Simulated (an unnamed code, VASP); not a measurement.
**PtC (h-BN type (invented)): VASP beside the unnamed code**

Wanted: the spread between two codes on one cell, functional and k mesh. The cell is generated by rule, not measured, and may not be a known phase. The cell is taken from a series of runs on this material, whose earlier steps may have relaxed, scaled, displaced or heated it; both programs get it as it stands.

Method: plane waves, with VASP 6.6.1 beside it; PBEsol, in the unnamed code.

## (1) The structure

The structure is hexagonal, space group P6_3/mmc (No. 194). Conventional cell: a = 3.325 Å, b = 3.325 Å, c = 6.861 Å, α = 90.00°, β = 90.00°, γ = 120.00°. Pt has 3 C at 1.92 Å nearest. Nearest to C lie 3 Pt at 1.92 Å. Farther neighbours are not listed.

## (2) VASP: relaxation of cell and atoms, PBEsol

The relaxed volume is the usual yardstick between codes: in a stiff, nearly cubic crystal its relative difference is about their pressure difference at one cell divided by the bulk modulus.

Lines of VASP's logs that name or quote its potential files are left out.

INCAR

```
SYSTEM = PtC
PREC = Accurate
ENCUT = 600
EDIFF = 1E-07
NELM = 120
ISMEAR = 0
SIGMA = 0.1
LREAL = .FALSE.
ALGO = Normal
GGA = PS
NBANDS = 20
LASPH = .TRUE.
LORBIT = 11
LWAVE = .FALSE.
LCHARG = .FALSE.
ISIF = 3
IBRION = 2
NSW = 80
EDIFFG = -0.005
GGA_COMPAT = .FALSE.
NELMIN = 4
```

POSCAR

```
PtC
1.0
    3.3251840000      0.0000000000      0.0000000000
   -1.6625920000      2.8796940000      0.0000000000
    0.0000000000      0.0000000000      6.8611220000
Pt C
2 2
Direct
    0.3333333334      0.6666666668      0.2500000000
    0.6666666668      0.3333333334      0.7500000000
    0.6666666668      0.3333333334      0.2500000000
    0.3333333334      0.6666666668      0.7500000000
```

KPOINTS

```
Automatic mesh
0
Gamma
15 15 6
0 0 0
```

The projector-augmented-wave data sets are Pt and C (PBE family, release 64).

The run is started by

```
> mpirun -np 1 vasp_std
```

Numbers of over 12 decimals in the logs are rounded to 6 here.

Output:

```text
[banner, memory and clock lines left out]
running    1 mpi-ranks, on    1 nodes
 distrk:  each k-point on    1 cores,    1 groups
 distr:  one band on    1 cores,    1 groups

 POSCAR found type information on POSCAR PtC
 POSCAR found :  2 types and       4 ions
|                                                                             |
|               ----> ADVICE to this user running VASP <----                  |
|                                                                             |
|     You enforced a specific xc type in the INCAR file but a different       |
|     [... a line on the potential file left out ...]
|     I HOPE YOU KNOW WHAT YOU ARE DOING!                                     |
|                                                                             |

 LDA part: xc-table for (Slater+PW92), standard interpolation
 POSCAR, INCAR and KPOINTS ok, starting setup
 FFT: planning ... GRIDC
 FFT: planning ... GRID_SOFT
 FFT: planning ... GRID
 WAVECAR not read
 entering main loop
       N       E                     dE             d eps       ncg     rms          rms(c)
DAV:   1     0.157730909968E+03    0.15773E+03   -0.15056E+04  4320   0.144E+03
DAV:   2    -0.224361801201E+02   -0.18017E+03   -0.17142E+03  5064   0.278E+02
DAV:   3    -0.319051406040E+02   -0.94690E+01   -0.92078E+01  5092   0.616E+01
DAV:   4    -0.320881191639E+02   -0.18298E+00   -0.18253E+00  5068   0.928E+00
DAV:   5    -0.320910831266E+02   -0.29640E-02   -0.29632E-02  5152   0.116E+00    0.321E+01
DAV:   6    -0.286237036897E+02    0.34674E+01   -0.19979E+01  4812   0.377E+01    0.118E+01
DAV:   7    -0.279716862612E+02    0.65202E+00   -0.36730E+00  4376   0.171E+01    0.795E+00
DAV:   8    -0.278874556404E+02    0.84231E-01   -0.24553E-01  4724   0.376E+00    0.170E+00
DAV:   9    -0.278736550539E+02    0.13801E-01   -0.30991E-02  4844   0.150E+00    0.300E-01
DAV:  10    -0.278738568892E+02   -0.20184E-03   -0.49516E-03  4952   0.464E-01    0.590E-02
DAV:  11    -0.278738521195E+02    0.47697E-05   -0.29169E-04  4704   0.141E-01    0.362E-02
DAV:  12    -0.278738349715E+02    0.17148E-04   -0.32587E-05  5076   0.511E-02    0.742E-03
DAV:  13    -0.278738355443E+02   -0.57278E-06   -0.63064E-06  4780   0.152E-02    0.328E-03
DAV:  14    -0.278738354972E+02    0.47100E-07   -0.34543E-07  4720   0.409E-03
   1 F= -.27873835E+02 E0= -.27867604E+02  d E =-.278738E+02
[... from here on, the cycles between the ionic steps are left out ...]
   2 F= -.27862802E+02 E0= -.27856764E+02  d E =0.110335E-01
   3 F= -.27876340E+02 E0= -.27870198E+02  d E =-.250470E-02
   4 F= -.27876340E+02 E0= -.27870197E+02  d E =-.250456E-02
   5 F= -.27876371E+02 E0= -.27870229E+02  d E =-.307868E-04
   6 F= -.27876452E+02 E0= -.27870314E+02  d E =-.111765E-03
   7 F= -.27876577E+02 E0= -.27870445E+02  d E =-.237196E-03
   8 F= -.27876580E+02 E0= -.27870445E+02  d E =-.239970E-03
 curvature:  -0.92 expect dE=-0.148E-04 dE for cont linesearch -0.596E-05
 ZBRENT: bracketing found
 ZBRENT: interpolating
 opt :  13.4900  next Energy=   -27.876611 (dE=-0.271E-03)
 bond charge predicted
       N       E                     dE             d eps       ncg     rms          rms(c)
DAV:   1    -0.278830162194E+02   -0.64362E-02   -0.17481E-01  4320   0.290E+00    0.432E-01
DAV:   2    -0.278776679695E+02    0.53482E-02   -0.13488E-02  4336   0.965E-01    0.159E-01
DAV:   3    -0.278767891087E+02    0.87886E-03   -0.15713E-03  5324   0.263E-01    0.875E-02
DAV:   4    -0.278766301402E+02    0.15897E-03   -0.55971E-04  5124   0.149E-01    0.707E-02
DAV:   5    -0.278766198260E+02    0.10314E-04   -0.54746E-05  4760   0.439E-02    0.128E-02
DAV:   6    -0.278766155462E+02    0.42798E-05   -0.83896E-06  5624   0.166E-02    0.830E-03
DAV:   7    -0.278766152197E+02    0.32642E-06   -0.31496E-06  4944   0.102E-02    0.120E-03
DAV:   8    -0.278766152533E+02   -0.33513E-07   -0.51251E-08  2384   0.152E-03
   9 F= -.27876615E+02 E0= -.27870484E+02  d E =-.275194E-03
 curvature:  -5.22 expect dE=-0.257E-04 dE for cont linesearch -0.368E-06
 trial: gam= 0.00412 g(F)=  0.786E-44 g(S)=  0.492E-05 ort = 0.158E-05 (trialstep = 0.338E+01)
 search vector abs. value=  0.493E-05
 reached required accuracy - stopping structural energy minimisation
```

From OUTCAR (step 2):

```text
ion  position               nearest neighbor table
   1  0.333  0.667  0.250-   3 1.92   3 1.92   3 1.92
   2  0.667  0.333  0.750-   4 1.92   4 1.92   4 1.92
   3  0.667  0.333  0.250-   1 1.92   1 1.92   1 1.92
   4  0.333  0.667  0.750-   2 1.92   2 1.92   2 1.92

  LATTYP: Found a hexagonal cell.
 ALAT       =     3.3251840000
 C/A-ratio  =     2.0633811542

 Subroutine GETGRP returns: Found 24 space group operations
 (whereof 12 operations were pure point group operations)

The static configuration has the point symmetry D_3d.
 The point group associated with its full space group is D_6h.

 Found    108 irreducible k-points:

   k-points           NKPTS =    108   k-points in BZ     NKDIM =    108   number of bands    NBANDS=     20

   dimension x,y,z NGX =    28 NGY =   28 NGZ =   56
   dimension x,y,z NGXF=    56 NGYF=   56 NGZF=  112

   ENCUT  =  600.0 eV  44.10 Ry    6.64 a.u.   6.64  6.64 13.70*2*pi/ulx,y,z

   NELECT =      28.0000    total number of electrons

 k-points in reciprocal lattice and weights: Automatic mesh
   0.00000000  0.00000000  0.00000000       0.001
   0.06666667  0.00000000  0.00000000       0.004
   0.13333333  0.00000000  0.00000000       0.004
   0.20000000  0.00000000  0.00000000       0.004
   0.26666667  0.00000000  0.00000000       0.004
   0.33333333  0.00000000  0.00000000       0.004
   0.40000000 -0.00000000  0.00000000       0.004
   0.46666667  0.00000000  0.00000000       0.004
   0.06666667  0.06666667  0.00000000       0.004
[...]
0.33333333  0.26666667  0.50000000       0.009
   0.33333333  0.33333333  0.50000000       0.001

 average (electrostatic) potential at core
       1 -69.5707       2 -69.5707       3 -51.0219       4 -51.0219

 E-fermi :   5.4760

 k-point     1 :       0.0000    0.0000    0.0000
  band No.  band energies     occupation
    ...
     10       2.3211      2.00000
     11       2.5320      2.00000
     12       2.5320      2.00000
     13       3.6435      2.00000
     14       4.0876      2.00000
     15       9.7212      0.00000
     16      10.8983      0.00000
     17      11.1891      0.00000
     18      11.1891      0.00000
     19      11.3804      0.00000
    ...

 k-point     2 :       0.0667    0.0000    0.0000
  band No.  band energies     occupation
    ...
     10       2.3015      2.00000
     11       2.5268      2.00000
     12       2.8044      2.00000
     13       3.6387      2.00000
     14       4.3731      2.00000
     15       9.8004      0.00000
     16      10.5522      0.00000
     17      10.9237      0.00000
     18      11.0687      0.00000
     19      11.1313      0.00000
    ...

 k-point     3 :       0.1333    0.0000    0.0000
  band No.  band energies     occupation
    ...
     10       2.2487      2.00000
     11       2.5099      2.00000
     12       3.3819      2.00000
     13       3.6210      2.00000
     14       4.9766      2.00000
     15       9.4843      0.00000
     16       9.6533      0.00000
     17      10.2166      0.00000
     18      10.4555      0.00000
     19      10.6386      0.00000
    ...

  Total        0.0142511      0.0142511     -0.0012741      0.0000000     -0.0000000      0.0000000
  in kB        0.3482941      0.3482941     -0.0311378      0.0000000     -0.0000000      0.0000000
  external PRESSURE =       0.2218168 kB  Pullay stress =       0.0000000 kB

  energy-cutoff  :      600.00
  volume of cell :       65.56
      direct lattice vectors                 reciprocal lattice vectors
     3.336257161 -0.000000000 -0.000000000     0.299737086  0.173053276  0.000000000
    -1.668128581  2.889283641 -0.000000000     0.000000000  0.346106552  0.000000000
     0.000000000 -0.000000000  6.800856420     0.000000000  0.000000000  0.147040305

 POSITION                                       TOTAL-FORCE (eV/Angst)
 -----------------------------------------------------------------------------------
      0.00000      1.92619      1.70021        -0.000000      0.000000      0.000000
      1.66813      0.96309      5.10064         0.000000     -0.000000     -0.000000
      1.66813      0.96309      1.70021         0.000000     -0.000000      0.000000
      0.00000      1.92619      5.10064        -0.000000     -0.000000     -0.000000
 -----------------------------------------------------------------------------------
    total drift:                               -0.000000     -0.000000      0.000000

  FREE ENERGIE OF THE ION-ELECTRON SYSTEM (eV)
  ---------------------------------------------------
  free  energy   TOTEN  =       -27.8766152533 eV

  energy  without entropy=      -27.8643531329  energy(sigma->0) =      -27.87048419

 reached required accuracy - stopping structural energy minimisation

 total charge
# of ion       s       p       d       tot
------------------------------------------
    1        0.868   0.687   8.079   9.635
    2        0.868   0.687   8.079   9.635
    3        0.909   1.398   0.000   2.307
    4        0.909   1.398   0.000   2.307
--------------------------------------------------
tot          3.555   4.169  16.159  23.883

[... 3 further parts left out ...]
```

CONTCAR:

```
PtC
   1.00000000000000
     3.3362571611170799   -0.0000000000000001   -0.0000000000000000
    -1.6681285805585400    2.8892836406676805   -0.0000000000000000
     0.0000000000000000   -0.0000000000000000    6.8008564197736012
  Pt              C
     2     2
Direct
     0.3333333333999988    0.6666666667999976    0.2500000000000000
     0.6666666667999976    0.3333333333999988    0.7500000000000000
     0.6666666667999976    0.3333333333999988    0.2500000000000000
     0.3333333333999988    0.6666666667999976    0.7500000000000000
```

The run keeps the 24 symmetry operations of its start, so it cannot find a distortion of lower symmetry.

## (3) the unnamed code: relaxation of cell and atoms, PBEsol

The unnamed code runs on its default PAW (the set named soft_2) files.

The same cell, functional, mesh and smearing now go to the unnamed code, which takes its cutoff from its data sets.

input.yaml

```yaml
crystal:
  lattice:
    - [3.325183971, -2.713e-07, 0.0]
    - [-1.6625917505, 2.8796939268, 0.0]
    - [0.0, 0.0, 6.8611218059]
  atoms:
    - { symbol: Pt, position: [0.3333333333, 0.6666666667, 0.25] }
    - { symbol: Pt, position: [0.6666666667, 0.3333333333, 0.75] }
    - { symbol: C, position: [0.6666666667, 0.3333333333, 0.25] }
    - { symbol: C, position: [0.3333333333, 0.6666666667, 0.75] }
kpoints:
  mp_grid: { grid: [15, 15, 6] }
hamiltonian:
  xc: pbesol
scf:
  occupations: { method: gaussian, width: 0.1 }
output:
  forces: true
  stress: true
  eigenvalues: true
  write_density: true
  write_potential: true
  elf: true
  volumetric_format: npy
relax:
  adjacent_minimum: "off"
  f_tol: 0.005
  max_steps: 80
  cell: { stress_tol: 0.05 }
```

The run is started by

```
> dft run input.yaml --threads 2 --pin off --max-ram 5120MiB --backend cpu --events-out ev --progress --plain --runs-dir out
```

Output:

```text
Engine: dft, aarch64-unknown-linux-gnu
Pseudopotentials: kind: paw
Pseudopotential: Pt, paw, valence charge 18, recommended cutoff 420 eV (normal), Pt.paw
Pseudopotential: C, paw, valence charge 4, recommended cutoff 420 eV (normal), C.paw
Functional definition: PBEsol
  exchange = pbesol_x
  correlation = pbesol_c
Crystal: 4 atoms, lattice volume = 65.699 Å³
Basis set: ecut = 420 eV, 1283 PW (Γ), exchange–correlation on 48×48×96 points (8 copies of the dense FFT grid, shifted against one another)
Bands: 27, of which v1, the nominal top of the filled ones, is band 22 counted from 1 (21 counted from 0)
Symmetry: 24 space group operations
Space group: P63/mmc (ITA 194), of the structure as read, at distance tolerance 4.0e-5 Å
k-points: 108 of 1350
Non-local potential: Pt, projectors of the file, l = 0: 3, l = 1: 2, l = 2: 2, l = 3: 1
Non-local potential: C, projectors of the file, l = 0: 2, l = 1: 2, l = 2: 1
PAW form: soft (Blöchl's): semilocal exchange-correlation on the pseudo side does not see the compensation charge
PAW frozen core: Pt, regenerated for the run's functional, and the local potential with it (the file was generated under x = pbe(κ = 0.804, μ = 0.219515), c = pbe(β = 0.066725))
PAW frozen core: C, regenerated for the run's functional, and the local potential with it (the file was generated under x = pbe(κ = 0.804, μ = 0.219515), c = pbe(β = 0.066725))
PAW one-centre angular grid: Pt, 590 points (default); XC on 64 Gauss nodes
PAW one-centre angular grid: C, 110 points (default); XC on 64 Gauss nodes
Initial density: superposition of atomic densities (neutral atoms: chi_scale 0, normalization atom), corrected by the library's trained network
Initial wavefunctions: pseudopotential atomic-orbital guess
Functional: x = pbesol(κ = 0.804, μ = 0.123457), c = pbesol(β = 0.046)
SCF iter   1: F=—  HF=-25255.769730 eV  |F-HF|=—  |Δ(HF+E_count)|=         —  Δρ=1.32e-2  dr2=1.16e-1  ethr=1.77e-3  ⟨swp⟩=5.5  Hψ=11823  notcnv=0
preconditioner: auto → LDOS  [metal: Δε(μ)=0.011 eV  Ē_g=8.258 eV  σ=0.100 eV  W_gap=0.06  n_scr=22 (ndim 8)  ℏωp=24.2 eV  f_vac=0.042  D(μ)=2.69/eV (n_scr^D=22)  β→1.0]
SCF iter   2: F=—  HF=-25255.731876 eV  |F-HF|=—  |Δ(HF+E_count)|=   3.79e-2  Δρ=5.30e-3  dr2=1.30e-2  ethr=2.64e-4  ⟨swp⟩=2.0  Hψ=5767  notcnv=0  defer=64
SCF iter   3: F=—  HF=-25255.729712 eV  |F-HF|=—  |Δ(HF+E_count)|=   2.16e-3  Δρ=8.64e-4  dr2=5.11e-4  ethr=2.96e-5  ⟨swp⟩=2.0  Hψ=5028  notcnv=0  defer=64
SCF iter   4: F=—  HF=-25255.729653 eV  |F-HF|=—  |Δ(HF+E_count)|=   5.83e-5  Δρ=2.37e-4  dr2=2.22e-5  ethr=1.16e-6  ⟨swp⟩=2.2  Hψ=4394  notcnv=0  defer=64
SCF iter   5: F=—  HF=-25255.729651 eV  |F-HF|=—  |Δ(HF+E_count)|=   2.23e-6  Δρ=2.85e-5  dr2=3.78e-7  ethr=5.04e-8  ⟨swp⟩=2.4  Hψ=4822  notcnv=0  defer=64
SCF iter   6: F=-25255.729652 eV  HF=-25255.729652 eV  |F-HF|=6.86e-9  |Δ(HF+E_count)|=   2.90e-7  Δρ=3.16e-6  dr2=2.62e-9  ethr=2.27e-10  ⟨swp⟩=11.2  Hψ=20171  notcnv=0
SCF 1 converged in 6 iterations: F = -25255.729652 eV  dr2 = 2.62e-9
  greatest PAW one-centre occupation: 1.000 electrons in one spin orbital (limit 2), on the Pt atom at site 1 (counted from 0), in its partial waves of l = 0
relax step   1: F+E_penalty+E_count = -25255.72965153 eV  Δ(F+E_penalty+E_count) = +0.000e0 eV  max|allowed force component| = 1.850e-16 eV/Å  Δτ_max = 0.0000 Å  P = +0.853 GPa  Ω = 65.699 Å³  (6 SCF iters, dr2 threshold 1.00e-7 eV, accepted)
[...]
relax step   2: F+E_penalty+E_count = -25255.73002039 eV  Δ(F+E_penalty+E_count) = -3.689e-4 eV  max|allowed force component| = 2.405e-16 eV/Å  Δτ_max = 0.0000 Å  P = +0.042 GPa  Ω = 66.174 Å³  energy of the carried Pulay correction = -5.465e-4 eV  (4 SCF iters, dr2 threshold 4.00e-7 eV, accepted)
[...]
relax step   3: F+E_penalty+E_count = -25255.73001337 eV  Δ(F+E_penalty+E_count) = +7.019e-6 eV  max|allowed force component| = 1.943e-16 eV/Å  Δτ_max = 0.0000 Å  P = +0.003 GPa  Ω = 66.181 Å³  energy of the carried Pulay correction = -5.561e-4 eV  (4 SCF iters, dr2 threshold 1.01e-8 eV, accepted)
[...]
relax step   4: F+E_penalty+E_count = -25255.73060928 eV  Δ(F+E_penalty+E_count) = -5.959e-4 eV  max|allowed force component| = 3.053e-16 eV/Å  Δτ_max = 0.0000 Å  P = +0.012 GPa  Ω = 66.181 Å³  stress off target by 1.49e-2 GPa  SCF on the basis re-selected at this cell (its energy is not comparable with the rows above)  (4 SCF iters)
basis re-selected at this cell: Δ(F+E_penalty+E_count) = -5.959e-4 eV, ΔP = +0.009 GPa vs the last step (what re-selecting the basis moved, of the pressure what is left beyond the Pulay correction that the steps carried, after the strain that the cell walked since its last selection, with what the two solves' SCF thresholds leave and, on support functions, any second-order correction that the steps lacked; it is no m [...]
SCF converged after 4 iterations
Free energy (F): -25255.730609 eV
Harris-Foulkes:  -25255.730609 eV  (|F-HF|=3.64e-12)
Internal energy: -25255.718071 eV  (E = F + TS)
E sigma→0 (E₀):  -25255.724340 eV
Entropy (-TS):   -0.012538 eV (-3.134 meV/atom)
Fermi energy:    11.523724 eV
--- Per-component energies (eV) ---
  E_band       = -695.241944
  E_kinetic    = 1441.424533
  E_local      = -5088.659665  (includes V_loc(G=0)·N_el)
  E_nonlocal   = 458.947096
  E_hartree    = 1903.396044
  E_xc         = -611.491773
  E_vxc        = -717.221345  (∫ρ·V_xc dr)
  E_paw        = -18822.451790  (= ΣΔE_a)
  E_vpaw       = -596.524913  (= ΣTr[D̂ρ^β])
  E_aug_tail   = 0.000413  (compensation charges beyond the density's cutoff)
  E_ewald      = -4537.499092
  E_core_change = 0.616163  (= ΣΔE_core)
  E_smearing   = -0.012538  (= −TS)
  E_closure    = 0.000000  (closes the sum)
  Σ components = -25255.730609   (vs F -25255.730609, Δ=0.00e0)
--- Forces (eV/Å), atoms counted from 1 ---
  atom   1  Pt    -0.00000000     0.00000000     0.00000000
  atom   2  Pt     0.00000000    -0.00000000    -0.00000000
  atom   3  C      0.00000000     0.00000000     0.00000000
  atom   4  C     -0.00000000    -0.00000000    -0.00000000
  max |Σ_I F_I| component: 3.70e-17 eV/Å
--- Stress (GPa, compression-positive) ---
        0.014904       0.000000       0.000000
        0.000000       0.014904       0.000000
        0.000000       0.000000       0.007098
  P = ⅓ Tr σ = 0.0123 GPa (0.123 kbar)
--- Band table (eV; the first three rows and the last of 108) ---
  k-point 0: bands = [... 18 lower, 8.5101, 8.5101, 9.5682, 10.0365, 15.7566, 16.9281, 17.3080, 17.3080, ... 1 higher]
  k-point 1: bands = [... 18 lower, 8.4977, 8.4977, 9.6571, 10.0589, 15.8110, 16.8131, 17.3199, 17.3199, ... 1 higher]
  k-point 2: bands = [... 18 lower, 8.4635, 8.4635, 9.8525, 10.0811, 15.9732, 16.5407, 17.3526, 17.3526, ... 1 higher]
  k-point 107: bands = [... 18 lower, 8.0571, 8.0571, 9.4417, 9.4417, 10.6350, 10.6350, 13.9649, 13.9649, ... 1 higher]
--- Relaxed structure (3 steps of the walk, 3 accepted, 1 SCFs on fresh bases) ---
  F+E_penalty+E_count = -25255.73060928 eV   max|allowed force component| = 3.053e-16 eV/Å   (the final SCF, on the basis selected at the relaxed cell)
  cell:  # Å, volume = 66.1806 Å³
    - [3.330472, -2.7175878380338383e-7, 0.0]
    - [-1.665236, 2.884273, 0.0]
    - [0.0, 0.0, 6.889513]
  atoms:
    - { symbol: Pt, position: [0.333333, 0.666667, 0.25] }
    - { symbol: Pt, position: [0.666667, 0.333333, 0.750000] }
    - { symbol: C, position: [0.666667, 0.333333, 0.25] }
    - { symbol: C, position: [0.333333, 0.666667, 0.750000] }
```

Run time: 21 s. Hardware: 2 threads of Arm Neoverse V1, shared host.

## (4) Side by side

Known differences besides the potentials themselves: the data sets hold 44 valence electrons in the unnamed code (on its default PAW (the set named soft_2) files) and 28 in VASP; the cutoff is 420 eV in the unnamed code and 600 eV in VASP; the unnamed code makes its cores anew for this functional, VASP keeps those of its PBE data sets; the unnamed code adds a Pulay correction to the stress that steers its cell, VASP none. Total energies have different zeros and are not compared.

The two programs side by side:

| quantity | unnamed code | VASP | difference |
| --- | --- | --- | --- |
| volume (Å³) | 66.18 | 65.56 | +0.95 % |
| edge a after relaxation, in the typed setting (Å) | 3.330 | 3.336 | -0.17 % |
| edge c after relaxation, in the typed setting (Å) | 6.889 | 6.801 | +1.30 % |

## (5) Summary of results

```yaml
difference_in_edge_c_after_relaxation_in_the_typed_setting_relaxation_of_cell_and_atoms_pbesol: 1.3 %
```

**Reading.** The difference in edge c after relaxation, in the typed setting is 1.3 % (relaxation of cell and atoms, PBEsol), beyond the 1.2 % picked in this series as the mark of a large difference, as far as the stopping tolerances let one tell. The data sets hold unlike numbers of valence electrons (44 in the unnamed code and 28 in VASP), so part of the differences may come from the potentials. Such differences can come from data sets, numerical settings and the points named under the comparisons, not from the functional's error against experiment.

[Lines on the potential files, build, host, timing and source positions are cut from VASP's logs without a mark.]

[Logs are printed without paths, hosts, clocks, repeated set-up lines and the standing remarks that a program may print on its own settings, such as how far it seeks lower states.]

[Hosts, paths, dates, database ids (printed as entryN), source tags and the programs' standing remarks are cut or masked in the printed files.]

[VASP runs that did not converge can be left out without a line of their own.]
